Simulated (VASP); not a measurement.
# BIr (Pm-3m) in VASP: a series of runs, part 2 of 2

VASP 6.6.1. The steps go on from the part before.

**3. Single point, PBEsol**

This run uses another cell than the first one, of 10.00 Å³/atom.

INCAR reads:

```
  ALGO = Normal
  EDIFF = 1E-6
  ENCUT = 500
  GGA = PS
  GGA_COMPAT = F
  ISIF = 2
  ISMEAR = -1
  LASPH = T
  LCHARG = T
  LELF = T
  LREAL = F
  LVHAR = T
  LWAVE = F
  NBANDS = 13
  NELM = 120
  PREC = Accurate
  SIGMA = 0.05
```

KPOINTS reads:

```
k-points
0
Gamma
  10 10 10
```

POSCAR reads:

```
BIr
1.0
    2.7140926022      0.0000000000      0.0000000000
    0.0000000000      2.7140926022      0.0000000000
    0.0000000000      0.0000000000      2.7140926022
B Ir
1 1
Direct
    0.5000000000      0.5000000000      0.5000000000
    0.0000000000      0.0000000000      0.0000000000
```

Potentials or basis: VASP PAW PBE potentials, release 64 (B, Ir).

The run is started by

```
$ cat potpaw_PBE.64/B/POTCAR potpaw_PBE.64/Ir/POTCAR > POTCAR
$ mpirun -np 1 vasp_std > vasp.out
```

OUTCAR:

```text
EDIFF = 1E-6
   ENCUT = 500
   GGA = PS
   ISIF = 2
   ISMEAR = -1
   LASPH = T
   LREAL = F
   NELM = 120
   PREC = Accurate

 ion  position               nearest neighbor table
   1  0.500  0.500  0.500-   2 2.35   2 2.35   2 2.35   2 2.35   2 2.35   2 2.35   2 2.35   2 2.35

   2  0.000  0.000  0.000-   1 2.35   1 2.35   1 2.35   1 2.35   1 2.35   1 2.35   1 2.35   1 2.35

  LATTYP: Found a simple cubic cell.
 ALAT       =     2.7140926022

  Lattice vectors:

 A1 = (   2.7140926022,   0.0000000000,   0.0000000000)
 A2 = (   0.0000000000,   2.7140926022,   0.0000000000)
 A3 = (   0.0000000000,   0.0000000000,   2.7140926022)

Analysis of symmetry for initial positions (statically):
=====================================================================
 Subroutine PRICEL returns:
 Original cell was already a primitive cell.

 Routine SETGRP: Setting up the symmetry group for a
 simple cubic supercell.

 Subroutine GETGRP returns: Found 48 space group operations
 (whereof 48 operations were pure point group operations)
 out of a pool of 48 trial point group operations.

[... 173 lines left out ...]
      3       3.7294      2.00000
      4       9.6638      2.00000
      5       9.6638      2.00000
      6       9.6638      2.00000
      7      12.4087      0.00000
      8      12.4087      0.00000
      9      12.4087      0.00000
     10      21.3603      0.00000
     11      26.6122      0.00000
     12      26.6122      0.00000
     13      33.6993      0.00000
[... 354 lines left out ...]
  band No.  band energies     occupation
      1      -1.3684      2.00000
      2       3.7315      2.00000
      3       4.4860      2.00000
      4       6.5539      2.00000
      5       6.9100      2.00000
      6       9.1180      2.00000
      7      11.5663      0.00000
      8      15.5951      0.00000
      9      16.0772      0.00000
     10      21.8838      0.00000
     11      23.3673      0.00000
     12      27.0781      0.00000
     13      27.9106      0.00000

 [... further k-points ...]

------------------------ aborting loop because EDIFF is reached ----------------------------------------

  FORCE on cell =-STRESS in cart. coord.  units (eV):
  Direction    XX          YY          ZZ          XY          YZ          ZX
  --------------------------------------------------------------------------------------
  -------------------------------------------------------------------------------------
  Total        0.1721072      0.1721072      0.1721072      0.0000000     -0.0000000      0.0000000
  in kB       13.7922680     13.7922680     13.7922680      0.0000000     -0.0000000      0.0000000
  external PRESSURE =      13.7922680 kB  Pullay stress =       0.0000000 kB

 VOLUME and BASIS-vectors are now :
 -----------------------------------------------------------------------------
  energy-cutoff  :      500.00
  volume of cell :       19.99
      direct lattice vectors                 reciprocal lattice vectors
     2.714092602  0.000000000  0.000000000     0.368447266  0.000000000  0.000000000
     0.000000000  2.714092602  0.000000000     0.000000000  0.368447266  0.000000000
     0.000000000  0.000000000  2.714092602     0.000000000  0.000000000  0.368447266

 POSITION                                       TOTAL-FORCE (eV/Angst)
 -----------------------------------------------------------------------------------
      1.35705      1.35705      1.35705         0.000000      0.000000      0.000000
      0.00000      0.00000      0.00000         0.000000      0.000000      0.000000
 -----------------------------------------------------------------------------------
    total drift:                                0.000000      0.000000      0.000000

  FREE ENERGIE OF THE ION-ELECTRON SYSTEM (eV)
  ---------------------------------------------------
  free  energy   TOTEN  =       -16.6751449125 eV

  energy  without entropy=      -16.6718930099  energy(sigma->0) =      -16.67351896
```

OSZICAR:

```text
N       E                     dE             d eps       ncg     rms          rms(c)
DAV:   1     0.626648586144E+02    0.62665E+02   -0.55435E+03  1464   0.856E+02
DAV:   2    -0.159110319471E+02   -0.78576E+02   -0.70932E+02  1536   0.217E+02
DAV:   3    -0.180005329955E+02   -0.20895E+01   -0.20690E+01  1771   0.391E+01
DAV:   4    -0.180183698786E+02   -0.17837E-01   -0.17832E-01  1686   0.339E+00
DAV:   5    -0.180186958347E+02   -0.32596E-03   -0.32595E-03  1789   0.490E-01    0.225E+01
DAV:   6    -0.168354210023E+02    0.11833E+01   -0.83087E+00  1858   0.249E+01    0.630E+00
DAV:   7    -0.167069764190E+02    0.12844E+00   -0.53957E-01  1792   0.717E+00    0.478E+00
DAV:   8    -0.166759893537E+02    0.30987E-01   -0.21910E-02  1621   0.128E+00    0.461E-01
DAV:   9    -0.166751873037E+02    0.80205E-03   -0.24759E-03  2060   0.389E-01    0.119E-01
DAV:  10    -0.166751490696E+02    0.38234E-04   -0.12066E-04  1676   0.108E-01    0.205E-02
DAV:  11    -0.166751454417E+02    0.36279E-05   -0.27772E-05  1816   0.394E-02    0.485E-03
DAV:  12    -0.166751449125E+02    0.52923E-06   -0.18947E-06  1014   0.974E-03
   1 F= -.16675145E+02 E0= -.16673519E+02  d E =-.325190E-02
```

Run time: 8.5 s. Hardware: 1 thread of Intel Xeon Platinum 8559C (Emerald Rapids), shared host; peak memory 0.13 GiB.

What came out:

```yaml
Free_energy: -16.6751 eV
Pressure: 1.4 GPa
Band_gap_on_the_k_mesh: zero (bands 6 and 7 overlap by 0.96 eV)
```

Levels at points of the mesh, in eV from the Fermi level:
| k point | band 3 | band 4 | band 5 | band 6 | band 7 | band 8 | band 9 | band 10 |
| --- | --- | --- | --- | --- | --- | --- | --- | --- |
| (0.00, 0.00, 0.00) | -7.15 | -1.21 | -1.21 | -1.21 | 1.53 | 1.53 | 1.53 | 10.48 |
| (0.50, 0.00, 0.00) | -6.31 | -4.78 | -4.78 | -0.89 | 1.13 | 7.31 | 7.31 | 9.69 |
| (0.50, 0.50, 0.00) | -4.69 | -4.69 | -3.23 | -3.23 | 0.75 | 3.72 | 4.16 | 5.77 |
| (0.50, 0.50, 0.50) | -8.99 | -2.96 | 0.91 | 0.91 | 5.23 | 5.23 | 5.23 | 6.97 |

Caveat: the PAW data sets were made with another functional, which shifts forces and pressure a little; spin-orbit coupling is left out, which moves the levels of the heavy elements.

**4. Single point, PBEsol**

This run uses another cell than the first one, of 9.94 Å³/atom.

INCAR reads:

```
PREC     = Accurate       # precision mode
ENCUT    = 500            # plane-wave cutoff, eV
EDIFF    = 1E-6           # SCF threshold, eV
ISMEAR   = -1             # smearing method
SIGMA    = 0.05           # smearing width, eV
LREAL    = F              # projectors in reciprocal space
LASPH    = T              # aspherical terms in the spheres
NELM     = 120            # most SCF steps
ALGO     = Normal         # electronic algorithm
ISIF     = 2              # what is computed and relaxed
LWAVE    = F              # write WAVECAR
LCHARG   = F              # write CHGCAR
GGA      = PS             # functional
NBANDS   = 13             # bands
GGA_COMPAT= F
```

KPOINTS reads:

```
regular mesh
0
Gamma
  10 10 10
```

POSCAR reads:

```
BIr
1.0
    2.7092443625      0.0000000000      0.0000000000
    0.0000000000      2.7092443625      0.0000000000
    0.0000000000      0.0000000000      2.7092443625
B Ir
1 1
Direct
    0.5000000000      0.5000000000      0.5000000000
    0.0000000000      0.0000000000      0.0000000000
```

The run is started by

```
$ cat potpaw_PBE.64/B/POTCAR potpaw_PBE.64/Ir/POTCAR > POTCAR
$ mpirun -np 1 vasp_std > vasp.out
```

Run time: 8.3 s. Hardware: 1 thread of Intel Xeon Platinum 8559C (Emerald Rapids), shared host; peak memory 0.13 GiB.

The run converged. Its results:

- Free energy: -16.6735 eV
- Pressure: 3.4 GPa
- Band gap on the k mesh: zero (bands 6 and 7 overlap by 0.96 eV)

Levels at points of the mesh, in eV from the Fermi level:
| k point | band 3 | band 4 | band 5 | band 6 | band 7 | band 8 | band 9 | band 10 |
| --- | --- | --- | --- | --- | --- | --- | --- | --- |
| (0.00, 0.00, 0.00) | -7.20 | -1.22 | -1.22 | -1.22 | 1.52 | 1.52 | 1.52 | 10.56 |
| (0.50, 0.00, 0.00) | -6.36 | -4.81 | -4.81 | -0.89 | 1.14 | 7.34 | 7.34 | 9.67 |
| (0.50, 0.50, 0.00) | -4.72 | -4.72 | -3.25 | -3.25 | 0.76 | 3.72 | 4.20 | 5.82 |
| (0.50, 0.50, 0.50) | -9.06 | -2.97 | 0.93 | 0.93 | 5.24 | 5.24 | 5.24 | 7.00 |

Caveat: the cell stands under pressure; the PAW data sets were made with another functional, which shifts forces and pressure a little; spin-orbit coupling is left out, which moves the levels of the heavy elements.

**5. Relaxation of cell and atoms, PBEsol**

INCAR reads:

```
SYSTEM = BIr
PREC = Accurate
ENCUT = 500
EDIFF = 1E-7
ISMEAR = -1
SIGMA = 0.05
LREAL = .False.
LASPH = .True.
NELM = 120
ALGO = Normal
ISIF = 3
LWAVE = .False.
LCHARG = .False.
GGA = PS
IBRION = 2
NSW = 60
EDIFFG = -0.01
GGA_COMPAT = .False.
NELMIN = 4
```

KPOINTS reads:

```
regular mesh
0
Gamma
  10 10 10
  0 0 0
```

POSCAR reads:

```
BIr
1.0
    2.7359300000      0.0000000000      0.0000000000
    0.0000000000      2.7359300000      0.0000000000
    0.0000000000      0.0000000000      2.7359300000
B Ir
1 1
Direct
    0.5000000000      0.5000000000      0.5000000000
    0.0000000000      0.0000000000      0.0000000000
```

The run is started by

```
$ cat potpaw_PBE.64/B/POTCAR potpaw_PBE.64/Ir/POTCAR > POTCAR
$ mpirun -np 1 vasp_std > vasp.out
```

It took 14 s on 1 thread of Intel Xeon Platinum 8559C (Emerald Rapids), shared host; peak memory 0.14 GiB.

Results (log left out):

```
Free energy                           : -16.6758 eV
Relaxed volume                        : 10.04 Å³/atom
Relaxed cell                          : a = 2.718 Å, b = 2.718 Å, c = 2.718 Å, α = 90.00°, β = 90.00°, γ = 90.00°
Space group after relaxing (to 0.1 Å) : Pm-3m (No. 221)
Energy gained by relaxing             : 4.7 meV/atom
Ionic steps                           : 3
Pressure after relaxing               : -0.1 GPa
Band gap on the k mesh                : zero (bands 6 and 7 overlap by 0.95 eV)
```

Step by step:
```csv
step,energy change (eV),largest force (eV/Å),pressure (GPa),volume (Å³)
1,0.0000,0.0000,-7.19,20.48
2,0.0438,0.0000,19.42,19.15
3,-0.0095,0.0000,-0.12,20.07
```

Final structure:
```cif
data_structure
_symmetry_space_group_name_H-M 'P 1'
_symmetry_Int_Tables_number 1
_cell_length_a 2.7177
_cell_length_b 2.7177
_cell_length_c 2.7177
_cell_angle_alpha 90.000
_cell_angle_beta 90.000
_cell_angle_gamma 90.000
_cell_volume 20.07
loop_
_atom_site_label
_atom_site_type_symbol
_atom_site_fract_x
_atom_site_fract_y
_atom_site_fract_z
_atom_site_occupancy
B1 B 0.50000 0.50000 0.50000 1
Ir1 Ir 0.00000 0.00000 0.00000 1
```

Levels at points of the mesh, in eV from the Fermi level:
| k point | band 2 | band 3 | band 4 | band 5 | band 6 | band 7 | band 8 | band 9 | band 10 |
| --- | --- | --- | --- | --- | --- | --- | --- | --- | --- |
| (0.00, 0.00, 0.00) | -7.11 | -7.11 | -1.21 | -1.21 | -1.21 | 1.54 | 1.54 | 1.54 | 10.43 |
| (0.50, 0.00, 0.00) | -9.22 | -6.28 | -4.75 | -4.75 | -0.89 | 1.12 | 7.29 | 7.29 | 9.70 |
| (0.50, 0.50, 0.00) | -6.36 | -4.67 | -4.67 | -3.21 | -3.21 | 0.74 | 3.72 | 4.13 | 5.74 |
| (0.50, 0.50, 0.50) | -8.95 | -8.95 | -2.96 | 0.90 | 0.90 | 5.22 | 5.22 | 5.22 | 6.94 |

Caveat: the PAW data sets were made with another functional, which shifts forces and pressure a little; spin-orbit coupling is left out, which moves the levels of the heavy elements.

**6. Overview**

```csv
task,cell,gap on the mesh (eV),pressure (GPa)
single point,"a = 2.736 Å, 2 atoms",none,-7.2
single point,"a = 2.714 Å, 2 atoms",none,1.4
single point,"a = 2.709 Å, 2 atoms",none,3.4
relaxation of cell and atoms,"relaxed from a = 2.736 Å, 2 atoms",none,-0.1
```

Alike in all rows: level PBEsol; potentials or basis VASP PAW PBE potentials, release 64 (B, Ir); no spin polarisation; k mesh 10 × 10 × 10; cutoff (eV) 500; smearing fermi-dirac 0.05 eV.

Caveats: the PAW data sets were made with another functional, which shifts forces and pressure a little; spin-orbit coupling is left out, which moves the levels of the heavy elements; the cell stands under tension (at least some runs); the cell stands under pressure (at least some runs).

Total energies depend on the potentials used, so only differences within one code and one set of settings carry meaning.
